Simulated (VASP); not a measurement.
These are LDA (Ceperley-Alder, Perdew-Zunger), VASP's LDA PAW potentials (set 64) (plane waves; VASP 6.6.1) values and carry that method's errors. Each cell was relaxed at this level, without spin-orbit coupling.

Task: Which of these comes out without a gap?
A. MgSe, Fm-3m (225)
B. Be2C, Fm-3m (225)
C. InAs, F-43m (216)
D. BaO, Fm-3m (225)

Result: C, InAs, F-43m (216). The others have gaps of 1.71 eV (MgSe, Fm-3m (225)), 1.20 eV (Be2C, Fm-3m (225)), 1.70 eV (BaO, Fm-3m (225)).
